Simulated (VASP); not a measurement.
# ZrAs (P6mm) in VASP: further runs

The runs below take ZrAs through single point, relaxation of cell and atoms, with PBE, r2SCAN, revPBE+D4, LDA, RPBE.

Everything below comes from runs of VASP 6.6.1. Logs are shortened: lines on timing, memory, paths and dates and some standing lists are left out, and cuts for length are marked.

## Step 1: The cell of the first run

It takes space group P6mm (No. 183, hexagonal). The conventional cell has a = 2.949 Å, b = 2.949 Å, c = 5.810 Å, α = 90.00°, β = 90.00°, γ = 120.00°. Zr (site symmetry 6mm) has 1 As at 2.34 Å and 6 Zr at 2.95 Å within 3.1 Å. As (site symmetry 6mm) has 1 Zr at 2.34 Å and 6 As at 2.95 Å within 3.1 Å.

## Step 2: Single point, PBE

Contents of INCAR:

```
PREC = Accurate
ENCUT = 500
EDIFF = 1E-6
ISMEAR = 0
SIGMA = 0.011
LREAL = F
LASPH = T
NELM = 120
ALGO = Normal
ISIF = 2
LWAVE = F
LCHARG = T
GGA = PE
LELF = T
LVHAR = T
NBANDS = 16
GGA_COMPAT = F
```

Contents of KPOINTS:

```
regular mesh
0
Gamma
  10 10 5
```

Contents of POSCAR:

```
ZrAs
1.0
    2.9485508000      0.0000000000      0.0000000000
   -1.4742754000      2.5535199000      0.0000000000
    0.0000000000      0.0000000000      5.8100822700
Zr As
1 1
Direct
    0.0000000000      0.0000000000      0.3886288900
    0.0000000000      0.0000000000      0.9860846100
```

Potentials or basis: VASP PAW PBE potentials, release 64 (Zr_sv, As).

Launch:

```
> cat potpaw_PBE.64/Zr_sv/POTCAR potpaw_PBE.64/As/POTCAR > POTCAR
> mpirun -np 1 vasp_std > vasp.out
```

OUTCAR:

```text
PREC = Accurate
   ENCUT = 500
   EDIFF = 1E-6
   ISMEAR = 0
   LREAL = F
   LASPH = T
   NELM = 120
   ISIF = 2
   GGA = PE

 ion  position               nearest neighbor table
   1  0.000  0.000  0.389-   2 2.34
   2  0.000  0.000  0.986-   1 2.34

  LATTYP: Found a hexagonal cell.
 ALAT       =     2.9485508000
 C/A-ratio  =     1.9704874239

  Lattice vectors:

 A1 = (   2.9485508000,   0.0000000000,   0.0000000000)
 A2 = (  -1.4742754000,   2.5535199000,   0.0000000000)
 A3 = (   0.0000000000,   0.0000000000,   5.8100822700)

Analysis of symmetry for initial positions (statically):
=====================================================================
 Subroutine PRICEL returns:
 Original cell was already a primitive cell.

 Routine SETGRP: Setting up the symmetry group for a
 hexagonal supercell.

 Subroutine GETGRP returns: Found 12 space group operations
 (whereof 12 operations were pure point group operations)
 out of a pool of 24 trial point group operations.

The static configuration has the point symmetry C_6v.

Analysis of symmetry for dynamics (positions and initial velocities):
=====================================================================
 Subroutine PRICEL returns:
 Original cell was already a primitive cell.

 Routine SETGRP: Setting up the symmetry group for a
 hexagonal supercell.

 Subroutine GETGRP returns: Found 12 space group operations
 (whereof 12 operations were pure point group operations)
 out of a pool of 24 trial point group operations.

The dynamic configuration has the point symmetry C_6v.

 Subroutine INISYM returns: Found 12 space group operations
 (whereof 12 operations are pure point group operations),
 and found     1 'primitive' translations

----------------------------------------------------------------------------------------

                                     Primitive cell

  volume of cell :      43.7452

  direct lattice vectors                    reciprocal lattice vectors
     2.948550800  0.000000000  0.000000000     0.339149660  0.195808147  0.000000000
    -1.474275400  2.553519900  0.000000000     0.000000000  0.391616294  0.000000000
     0.000000000  0.000000000  5.810082270     0.000000000  0.000000000  0.172114602

  length of vectors
     2.948550800  2.948550802  5.810082270     0.391616294  0.391616294  0.172114602

  position of ions in fractional coordinates (direct lattice)
     0.000000000  0.000000000  0.388628890
     0.000000000  0.000000000  0.986084610

  ion indices of the primitive-cell ions
   primitive index   ion index
                 1           1
                 2           2

----------------------------------------------------------------------------------------

 KPOINTS: regular mesh

Automatic generation of k-mesh.
 Grid dimensions read from file:
 generate k-points for:   10   10    5

 Generating k-lattice:

  Cartesian coordinates                     Fractional coordinates (reciprocal lattice)
     0.033914966  0.019580815  0.000000000     0.100000000  0.000000000  0.000000000
     0.000000000  0.039161629  0.000000000     0.000000000  0.100000000  0.000000000
     0.000000000  0.000000000  0.034422920     0.000000000  0.000000000  0.200000000

  Length of vectors
     0.039161629  0.039161629  0.034422920

  Shift w.r.t. Gamma in fractional coordinates (k-lattice)
     0.000000000  0.000000000  0.000000000

 Subroutine IBZKPT returns following result:
 ===========================================

 Found     42 irreducible k-points:

 Following reciprocal coordinates:
            Coordinates               Weight
  0.000000  0.000000  0.000000      1.000000
  0.100000  0.000000  0.000000      6.000000
  0.200000  0.000000  0.000000      6.000000
  0.300000 -0.000000  0.000000      6.000000
  0.400000 -0.000000  0.000000      6.000000
  0.500000 -0.000000  0.000000      3.000000
[... 16 lines left out ...]
  0.300000  0.100000  0.200000     24.000000
  0.400000  0.100000  0.200000     24.000000
 [... further k-points ...]
   k-points           NKPTS =     42   k-points in BZ     NKDIM =     42   number of bands    NBANDS=     16
   number of dos      NEDOS =    301   number of ions     NIONS =      2
   total plane-waves  NPLWV =  24192
   dimension x,y,z NGX =    24 NGY =   24 NGZ =   42
   dimension x,y,z NGXF=    48 NGYF=   48 NGZF=   84
   ions per type =               1   1
   NGX,Y,Z   is equivalent  to a cutoff of  13.53, 13.53, 12.02 a.u.
   NGXF,Y,Z  is equivalent  to a cutoff of  27.06, 27.06, 24.04 a.u.
 SYSTEM =  unknown system
   PREC   = accura    normal or accurate (medium, high low for compatibility)
   ISTART =      0    job   : 0-new  1-cont  2-samecut
   ICHARG =      2    charge: 1-file 2-atom 10-const
   ISPIN  =      1    spin polarized calculation?
   LNONCOLLINEAR =      F non collinear calculations
   LSORBIT =      F    spin-orbit coupling
   LASPH  =      T    aspherical Exc in radial PAW
   ENCUT  =  500.0 eV  36.75 Ry    6.06 a.u.   5.38  5.38 10.59*2*pi/ulx,y,z
   NELM   =    120;   NELMIN=  2; NELMDL= -5     # of ELM steps
   EDIFF  = 0.1E-05   stopping-criterion for ELM
   LREAL  =      F    real-space projection
   EDIFFG = 0.1E-04   stopping-criterion for IOM
   NSW    =      0    number of steps for IOM
   IBRION =     -1    ionic relax: 0-MD 1-quasi-New 2-CG
   NFREE  =      0    steps in history (QN), initial steepest desc. (CG)
   ISIF   =      2    stress and relaxation
   ISYM   =      2    0-nonsym 1-usesym 2-fastsym
   POTIM  = 0.5000    time-step for ionic-motion
   TEBEG  =    0.0;   TEEND  =   0.0 temperature during run
   PSTRESS=    0.0 pullay stress
   NELECT =      17.0000    total number of electrons
   NUPDOWN=      -1.0000    fix difference up-down
   EMIN   =  10.00;   EMAX   =-10.00  energy-range for DOS
   EFERMI =   0.00;   METHOD = LEGACY
   ISMEAR =     0;   SIGMA  =   0.01  broadening in eV -4-tet -1-fermi 0-gaus
   EFERMI_NEDOS =   21; number of points for ismear=-14 and -15
   IALGO  =     38    algorithm
   IMIX   =      4    mixing-type and parameters
     AMIX     =   0.40;   BMIX     =  1.00
     AMIX_MAG =   1.60;   BMIX_MAG =  1.00
  volume/ion in A,a.u.               =      21.87       147.60
  Fermi-wavevector in a.u.,A,eV,Ry     =   1.194669  2.257598 19.418712  1.427235
  Thomas-Fermi vector in A             =   2.330654
   LORBIT       =      0    0 simple, 1 ext, 2 COOP (PROOUT), +10 PAW based schemes
   GGA     = PE    functional components
   LHFCALC =     F    Hartree Fock is set to
   AEXX    =    0.0000 exact exchange contribution
   IVDW    =     0    specifies the selected vdW correction
   LEPSILON=     F    determine dielectric tensor
   LRPA    =     F    only Hartree local field effects (RPA)
 non-spin polarized calculation
 Gauss-broadening in eV      SIGMA  =   0.01
  energy-cutoff  :      500.00
  volume of cell :       43.75
 maximum number of plane-waves:      1149
 NGX is ok and might be reduce to    24
   NGX = 11   NGY = 11   NGZ = 21

 number of electron      17.0000000 magnetization

 Free energy of the ion-electron system (eV)
  ---------------------------------------------------
  ext. energy  EPLUGINS =         0.00000000
  ---------------------------------------------------
  free energy    TOTEN  =       -11.57531260 eV

  energy without entropy =      -11.57455652  energy(sigma->0) =      -11.57493456

 E-fermi :   7.3293     XC(G=0): -10.5495

 val. band max:        7.3291532256   @ k =   0.2000   0.1000   0.4000
 cond. band min:       7.3375649628   @ k =   0.3000   0.2000   0.2000
 fundamental gap:      0.0084117372
 Fermi energy:         7.3292562542

 k-point     1 :       0.0000    0.0000    0.0000
  band No.  band energies     occupation
      1     -41.2594      2.00000
      2     -19.6115      2.00000
      3     -18.4888      2.00000
      4     -18.4888      2.00000
      5      -6.0990      2.00000
      6       3.3581      2.00000
[... 8 lines left out ...]
     15      16.2283      0.00000
     16      19.0737      0.00000

 k-point     2 :       0.1000    0.0000    0.0000
  band No.  band energies     occupation
      1     -41.2364      2.00000
      2     -19.5860      2.00000
      3     -18.6473      2.00000
      4     -18.5234      2.00000
      5      -5.8927      2.00000
      6       3.5836      2.00000
[... 8 lines left out ...]
     15      17.0800      0.00000
     16      18.6226      0.00000

 k-point     3 :       0.2000    0.0000    0.0000
  band No.  band energies     occupation
      1     -41.1756      2.00000
      2     -19.5189      2.00000
      3     -19.0478      2.00000
      4     -18.6128      2.00000
      5      -5.2841      2.00000
      6       4.0621      2.00000
[... 8 lines left out ...]
     15      17.1287      0.00000
     16      18.5828      0.00000

 k-point     4 :       0.3000   -0.0000    0.0000
  band No.  band energies     occupation
      1     -41.0991      2.00000
      2     -19.5180      2.00000
      3     -19.4345      2.00000
      4     -18.7210      2.00000
      5      -4.3141      2.00000
      6       4.4671      2.00000
[... 8 lines left out ...]
     15      16.0218      0.00000
     16      17.9132      0.00000
[... 324 lines left out ...]
 k-point    22 :       0.2000    0.1000    0.2000
  band No.  band energies     occupation
      1     -41.1257      2.00000
      2     -19.4647      2.00000
      3     -19.3202      2.00000
      4     -18.7262      2.00000
      5      -4.6454      2.00000
      6       4.0004      2.00000
[... 8 lines left out ...]
     15      17.5566      0.00000
     16      18.1829      0.00000

 k-point    23 :       0.3000    0.1000    0.2000
  band No.  band energies     occupation
      1     -41.0559      2.00000
      2     -19.7080      2.00000
      3     -19.3875      2.00000
      4     -18.8527      2.00000
      5      -3.5463      2.00000
      6       3.6008      2.00000
[... 8 lines left out ...]
     15      16.4045      0.00000
     16      17.0148      0.00000

 k-point    24 :       0.4000    0.1000    0.2000
  band No.  band energies     occupation
      1     -41.0121      2.00000
      2     -19.9402      2.00000
      3     -19.3393      2.00000
      4     -18.9295      2.00000
      5      -2.4479      2.00000
      6       1.9230      2.00000
[... 8 lines left out ...]
     15      16.2792      0.00000
     16      16.5652      0.00000

 [... further k-points ...]

------------------------ aborting loop because EDIFF is reached ----------------------------------------

  FORCE on cell =-STRESS in cart. coord.  units (eV):
  Direction    XX          YY          ZZ          XY          YZ          ZX
  --------------------------------------------------------------------------------------
  -------------------------------------------------------------------------------------
  Total        2.7395553      2.7395553      7.8798364      0.0000000     -0.0000000      0.0000000
  in kB      100.3368617    100.3368619    288.6008725      0.0000000     -0.0000000      0.0000000
  external PRESSURE =     163.0915320 kB  Pullay stress =       0.0000000 kB

 VOLUME and BASIS-vectors are now :
 -----------------------------------------------------------------------------
  energy-cutoff  :      500.00
  volume of cell :       43.75
      direct lattice vectors                 reciprocal lattice vectors
     2.948550800  0.000000000  0.000000000     0.339149660  0.195808147  0.000000000
    -1.474275400  2.553519900  0.000000000     0.000000000  0.391616294  0.000000000
     0.000000000  0.000000000  5.810082270     0.000000000  0.000000000  0.172114602

 POSITION                                       TOTAL-FORCE (eV/Angst)
 -----------------------------------------------------------------------------------
      0.00000      0.00000      2.25797        -0.000000      0.000000      4.912264
      0.00000      0.00000      5.72923         0.000000     -0.000000     -4.912264
 -----------------------------------------------------------------------------------
    total drift:                               -0.000000     -0.000000     -0.000194

  FREE ENERGIE OF THE ION-ELECTRON SYSTEM (eV)
  ---------------------------------------------------
  free  energy   TOTEN  =       -11.5753125987 eV

  energy  without entropy=      -11.5745565176  energy(sigma->0) =      -11.57493456
```

It took 33 s on 1 thread of AMD EPYC (Zen 3), shared host; peak memory 0.15 GiB.

Results:

- Free energy: -11.5753 eV
- Pressure: 16.3 GPa
- Largest force: 4.912 eV/Å
- Band gap on the k mesh: zero (an odd number of electrons rules out a gap without spin polarisation)

Forces on the atoms (eV/Å):
```
Zr   0.000  0.000  4.912
As   0.000  0.000 -4.912
```

Caveat: the stress differs along the axes, from 10 to 29 GPa; an odd number of electrons without spin polarisation forces a metal; a magnetic or distorted state may lie lower.

[end of part 1 of 2]

The gap in the log of VASP goes by the Fermi energy; the results here count the filled bands.